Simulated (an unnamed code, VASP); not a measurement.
## Cross-check of Ni (Ni(110)-(1x3) missing row) between VASP and the unnamed code

Wanted: the spread between two codes on one cell, functional and k mesh. Of the first pair: The structure shown is the start of the unnamed-code relaxation below; VASP solves that cell, so the two are compared at the walk's first step.

Calculated with the unnamed code; plane waves, with VASP 6.6.1 beside it; r2SCAN.

### 1. The structure

The cell holds 14 atoms: 14 Ni. Its edges and angles: a = 10.560 Å, b = 2.489 Å, c = 21.978 Å, α = 90.0°, β = 90.0°, γ = 90.0°. Vacuum lies along c.

### 2. The unnamed code: relaxation, r2SCAN

The unnamed code runs on its default PAW (the set named soft_2) files.

The two programs are compared at the cell with which this relaxation starts, whose forces are those of its first step.

input.yaml

```yaml
crystal:
  lattice:
    - [10.56, 0.0, 0.0]
    - [0.0, 2.4890158698, 0.0]
    - [0.0, 0.0, 21.9780317396]
  atoms:
    - { symbol: Ni, position: [0.0, 0.0, 0.3867498282], spin: 0.7 }
    - { symbol: Ni, position: [0.33333333, 0.0, 0.3867498282], spin: 0.7 }
    - { symbol: Ni, position: [0.66666667, 0.0, 0.3867498282], spin: 0.7 }
    - { symbol: Ni, position: [0.16666667, 0.5, 0.4433749141], spin: 0.7 }
    - { symbol: Ni, position: [0.5, 0.5, 0.4433749141], spin: 0.7 }
    - { symbol: Ni, position: [0.83333333, 0.5, 0.4433749141], spin: 0.7 }
    - { symbol: Ni, position: [0.0, 0.0, 0.5], spin: 0.7 }
    - { symbol: Ni, position: [0.33333333, 0.0, 0.5], spin: 0.7 }
    - { symbol: Ni, position: [0.66666667, 0.0, 0.5], spin: 0.7 }
    - { symbol: Ni, position: [0.16666667, 0.5, 0.5566250859], spin: 0.7 }
    - { symbol: Ni, position: [0.5, 0.5, 0.5566250859], spin: 0.7 }
    - { symbol: Ni, position: [0.83333333, 0.5, 0.5566250859], spin: 0.7 }
    - { symbol: Ni, position: [0.0, 0.0, 0.6132501718], spin: 0.7 }
    - { symbol: Ni, position: [0.33333333, 0.0, 0.6132501718], spin: 0.7 }
magnetization:
  spin_polarized: true
kpoints:
  mp_grid: { grid: [3, 11, 1] }
hamiltonian:
  xc: r2scan
scf:
  occupations: { method: fermi_dirac, width: 0.1 }
  convergence: { dr2_threshold: 1.0e-08 }
efield:
  axis: 3
  dipole_correction: true
  ramp_position: 0.97
  ramp_width: 0.06
relax:
  f_tol: 0.015
  max_steps: 90
  constraints: [{ sites: [0, 1, 2, 3, 4, 5] }]
output:
  write_potential: true
  write_density: true
  volumetric_format: npy
```

On the command line:

```bash
$ dft run input.yaml --threads 8 --pin off --max-ram 12288MiB --backend cpu --events-out ev --progress --plain --runs-dir out
```

Numbers of over 12 decimals in the logs are rounded to 6 here.

Output:

```text
Engine: dft, aarch64-unknown-linux-gnu
Pseudopotentials: kind: paw
Pseudopotential: Ni, paw, valence charge 18, recommended cutoff 500 eV (meta_gga), Ni.paw
Functional definition: r2SCAN
  parameter k0 = 0.174
  parameter k1 = 0.065
  parameter a1 = 4.9479
  exchange = r2scan_x(k0 = k0, k1 = k1, a1 = a1)
  correlation = r2scan_c
Crystal: 14 atoms, lattice volume = 577.671 Å³
Basis set: ecut = 500 eV, 14763 PW (Γ), exchange–correlation on 320×80×648 points (64 copies of the dense FFT grid, shifted against one another)
Bands: 158, of which v1, the nominal top of the filled ones, is band 126 counted from 1 (125 counted from 0)
Symmetry: 4 space group operations
k-points: 12 of 33
Non-local potential: Ni, projectors of the file, l = 0: 3, l = 1: 2, l = 2: 3, l = 3: 1
PAW form: soft (Blöchl's): semilocal exchange-correlation on the pseudo side does not see the compensation charge
PAW frozen core: Ni, regenerated for the run's functional (the file was generated under x = pbe(κ = 0.804, μ = 0.219515), c = pbe(β = 0.066725))
PAW one-centre angular grid: Ni, 590 points (default); XC on 160 Gauss nodes
Initial density: superposition of atomic densities (neutral atoms: chi_scale 0, normalization atom)
Starting moments: Σ|m| = 9.8 μB on 14 of 14 sites
Initial wavefunctions: pseudopotential atomic-orbital guess
Functional: x = r2scan, c = r2scan; τ floored in thin density (d = 2e-4 eV/Å³)
SCF iter   1: F=—  HF=-81809.344136 eV  |F-HF|=—  |Δ(HF+E_count)|=         —  Δρ=2.57e-2 (↑2.57e-2 ↓2.03e-2)  dr2=1.48e1  dr2_τ=8.22e-2  dr2_m=1.98e0  M=11.359 μB ∫|m|=12.050 μB  β_m=1.00  ethr=3.10e-3  p=0.000 e·Å  D=7.05e-8 V/Å  ΔV_dip=-0.00 eV  dr2_dipole=3.80e-3  V_vac-E_F(+/−)=7.40/7.40 eV  ⟨swp⟩=11.6  Hψ=21230  notcnv=0  defer=160
Mixer restart at iter 1: flushing history
efield: sawtooth ramp at fractional position 0.9700 (set: `efield.ramp_position`, or a place that a band, a saddle search or an elastic batch's reference lends), width 0.0600; the density the first Hamiltonian is built on has a dipole p = 0.000 e·Å; the dipole correction subtracts the counter field D = 7.05e-8 V/Å, which shifts the + side's vacuum level by -0.00 eV against the − side's; the planar-averaged density in the ramp window peaks in size at 1.2e-6 e/Å³
preconditioner: auto → LDOS  [metal: Δε(μ)=0.010 eV  Ē_g=7.123 eV  σ=0.100 eV  W_gap=0.02  n_scr=102 (ndim 8)  ℏωp=18.3 eV  f_vac=0.648  D(μ)=30.63/eV (n_scr^D=288)]
spin=Collinear: LDOS preconditioning applied to the charge; magnetization (m = ρ↑ − ρ↓) channel mixes plain (no charge-response kernel on spin).
SCF iter   2: F=—  HF=-81812.840397 eV  |F-HF|=—  |Δ(HF+E_count)|=    3.50e0  Δρ=1.41e-2 (↑1.41e-2 ↓1.11e-2)  dr2=4.51e0  dr2_τ=1.74e-2  dr2_m=6.33e-2  M=11.288 μB ∫|m|=12.644 μB  β_m=1.00  ethr=3.10e-3  p=-0.008 e·Å  D=-2.59e-3 V/Å  ΔV_dip=0.06 eV  dr2_dipole=2.04e-3  V_vac-E_F(+/−)=6.38/6.33 eV  ⟨swp⟩=3.3  Hψ=6736  notcnv=0  defer=343  κ⁻¹=1.0e0(r=1)
SCF iter   3: F=—  HF=-81819.405482 eV  |F-HF|=—  |Δ(HF+E_count)|=    6.57e0  Δρ=6.86e-3 (↑6.86e-3 ↓6.14e-3)  dr2=1.09e0  dr2_τ=7.06e-3  dr2_m=2.11e-2  M=11.410 μB ∫|m|=13.267 μB  β_m=1.00  ethr=1.79e-3  p=-0.014 e·Å  D=-4.47e-3 V/Å  ΔV_dip=0.10 eV  dr2_dipole=2.36e-4  V_vac-E_F(+/−)=5.67/5.58 eV  ⟨swp⟩=3.4  Hψ=5977  notcnv=0  defer=345  κ⁻¹=1.4e-1(r=2)
SCF iter   4: F=—  HF=-81823.889870 eV  |F-HF|=—  |Δ(HF+E_count)|=    4.48e0  Δρ=4.76e-3 (↑3.67e-3 ↓4.76e-3)  dr2=2.64e-1  dr2_τ=9.74e-4  dr2_m=3.88e-3  M=11.395 μB ∫|m|=13.689 μB  β_m=1.00  ethr=4.34e-4  p=-0.019 e·Å  D=-6.03e-3 V/Å  ΔV_dip=0.13 eV  dr2_dipole=4.27e-4  V_vac-E_F(+/−)=4.98/4.85 eV  ⟨swp⟩=3.3  Hψ=6424  notcnv=0  defer=339  κ⁻¹=5.5e-3(r=3)
SCF iter   5: F=—  HF=-81825.490110 eV  |F-HF|=—  |Δ(HF+E_count)|=         —  Δρ=9.59e-3 (↑3.81e-3 ↓9.59e-3)  dr2=1.10e-1  dr2_τ=1.46e-3  dr2_m=1.76e-1  M=12.225 μB ∫|m|=14.664 μB  β_m=1.00  ethr=1.05e-4  p=-0.019 e·Å  D=-6.09e-3 V/Å  ΔV_dip=0.13 eV  dr2_dipole=3.36e-3  V_vac-E_F(+/−)=4.55/4.42 eV  ⟨swp⟩=2.3  Hψ=7511  notcnv=0  defer=334  κ⁻¹=5.5e-3(r=3)
SCF iter   6: F=—  HF=-81825.499271 eV  |F-HF|=—  |Δ(HF+E_count)|=   9.16e-3  Δρ=3.49e-3 (↑1.96e-3 ↓3.49e-3)  dr2=3.71e-2  dr2_τ=4.70e-4  dr2_m=3.23e-2  M=11.667 μB ∫|m|=14.236 μB  β_m=1.00  ethr=1.98e-5  p=-0.014 e·Å  D=-4.36e-3 V/Å  ΔV_dip=0.10 eV  dr2_dipole=3.93e-5  V_vac-E_F(+/−)=4.50/4.41 eV  ⟨swp⟩=2.8  Hψ=8001  notcnv=0  defer=334  κ⁻¹=5.5e-3(r=3)
SCF iter   7: F=—  HF=-81825.510213 eV  |F-HF|=—  |Δ(HF+E_count)|=   1.09e-2  Δρ=1.56e-3 (↑5.44e-4 ↓1.56e-3)  dr2=8.83e-3  dr2_τ=9.82e-5  dr2_m=3.14e-3  M=11.578 μB ∫|m|=14.199 μB  β_m=1.00  ethr=1.47e-5  p=-0.015 e·Å  D=-4.63e-3 V/Å  ΔV_dip=0.10 eV  dr2_dipole=9.67e-5  V_vac-E_F(+/−)=4.45/4.34 eV  ⟨swp⟩=2.2  Hψ=7448  notcnv=0  defer=344  κ⁻¹=4.0e-3(r=4)
[...]
E_aug_tail   = 0.003276  (compensation charges beyond the density's cutoff)
  E_vtau       = 120.636330  (kinetic-family band-sum trace: ∫τ·v_τ [+ j·A + Jᵃ·Aᵃ] dr)
  E_efield     = 0.000166  (sawtooth field / dipole correction)
  E_vefield    = -0.580547  (∫n·V_field dr)
  E_ewald      = 180496.803164
  E_core_change = -4.200960  (= ΣΔE_core)
  E_smearing   = -0.522841  (= −TS)
  E_closure    = -0.000000  (closes the sum)
  Σ components = -81825.827697   (vs F -81825.827697, Δ=0.00e0)
--- Forces (eV/Å), atoms counted from 1 ---
  atom   1  Ni    -0.02175352     0.00000000     0.58794878
  atom   2  Ni     0.02175352     0.00000000     0.58794878
  atom   3  Ni     0.00000000     0.00000000     0.79210810
  atom   4  Ni     0.00000000     0.00000000    -0.62540446
  atom   5  Ni     0.30849818     0.00000000    -0.67047419
  atom   6  Ni    -0.30849818     0.00000000    -0.67047419
  atom   7  Ni     0.00475388     0.00000000     0.00596019
  atom   8  Ni    -0.00475388     0.00000000     0.00596019
  atom   9  Ni     0.00000000     0.00000000    -0.00369982
  atom  10  Ni     0.00000000     0.00000000    -0.01276631
  atom  11  Ni    -0.00221756     0.00000000    -0.00072717
  atom  12  Ni     0.00221756     0.00000000    -0.00072717
  atom  13  Ni    -0.00066343     0.00000000     0.00216409
  atom  14  Ni     0.00066343     0.00000000     0.00216409
  max |Σ_I F_I| component: 1.91e-5 eV/Å
--- Band table (eV; the first three rows and the last of 24) ---
  k-point 0 ↑: bands = [... 122 lower, 0.2693, 0.2857, 0.2912, 0.3347, 0.4838, 0.5076, 0.5149, 0.5349, ... 28 higher]
  k-point 1 ↑: bands = [... 122 lower, 0.2515, 0.3020, 0.3616, 0.3968, 0.4256, 0.4311, 0.4878, 0.4943, ... 28 higher]
  k-point 2 ↑: bands = [... 122 lower, 0.2106, 0.2694, 0.2855, 0.3471, 0.3718, 0.4068, 0.4125, 0.5411, ... 28 higher]
  k-point 11 ↓: bands = [... 122 lower, 2.1077, 2.1146, 2.3096, 2.3141, 2.4344, 2.5444, 2.6608, 3.0144, ... 28 higher]
--- Relaxed structure (5 steps of the walk, 5 accepted, 0 SCFs on fresh bases) ---
  F+E_penalty+E_count = -81825.82769693 eV   max|allowed force component| = 1.277e-2 eV/Å
  atoms:
    - { symbol: Ni, position: [1.666666669754489e-9, 0.0, 0.3867498282] }
    - { symbol: Ni, position: [0.333333, 0.0, 0.3867498282] }
    - { symbol: Ni, position: [0.666667, 0.0, 0.3867498282] }
    - { symbol: Ni, position: [0.166667, 0.500000, 0.443375] }
    - { symbol: Ni, position: [0.500000, 0.500000, 0.443375] }
    - { symbol: Ni, position: [0.833333, 0.500000, 0.443375] }
    - { symbol: Ni, position: [0.000139622, 0.0, 0.495969] }
    - { symbol: Ni, position: [0.333194, 0.0, 0.495969] }
    - { symbol: Ni, position: [0.666667, 0.0, 0.501133] }
    - { symbol: Ni, position: [0.166667, 0.500000, 0.555349] }
    - { symbol: Ni, position: [0.497463, 0.500000, 0.554002] }
    - { symbol: Ni, position: [0.835871, 0.500000, 0.554002] }
    - { symbol: Ni, position: [0.00095457, 0.0, 0.604572] }
    - { symbol: Ni, position: [0.332379, 0.0, 0.604572] }
```

The job ended after 18 min (8 threads of Arm Neoverse V2, shared host; peak memory 6.5 GiB).

[end of part 1 of 3]

[Lines on the potential files, build, host, timing and source positions are cut from VASP's logs without a mark.]

[Logs are printed without paths, hosts, clocks, repeated set-up lines and the standing remarks that a program may print on its own settings, such as how far it seeks lower states.]

[Hosts, paths, dates, database ids (printed as entryN), source tags and the programs' standing remarks are cut or masked in the printed files.]

[VASP runs that did not converge can be left out without a line of their own.]
